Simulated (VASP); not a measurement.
A 63-atom supercell of C (diamond) holds B on the C site with a neighbouring C vacancy in charge state +0. Its atoms are relaxed twice with PBE, for total moments of 1 and 3 μB, and the energies are then computed with HSE06 at these fixed positions, with the moment held. The numbers are results of HSE06 screened hybrid, VASP's PBE PAW potentials (set 64) (plane waves; VASP), not measurements. Settings: PREC = Normal, LREAL = Auto, ISYM = 0, EDIFF = 1E-5, 400 eV cut-off, 1×1×1 Γ-centred mesh, Gaussian smearing of 0.050 eV, potentials C B.

The supercell is sampled at Γ alone, which is coarse: total energies, pressure and levels can be off, energies of defects by several tenths of an eV.

Which spin state lies lower, and by how much?

The state with 1 μB lies lower, by 1.82 eV.

The cell is a supercell with a defect, built from C (diamond). The cell's shape comes from a PBE relaxation.
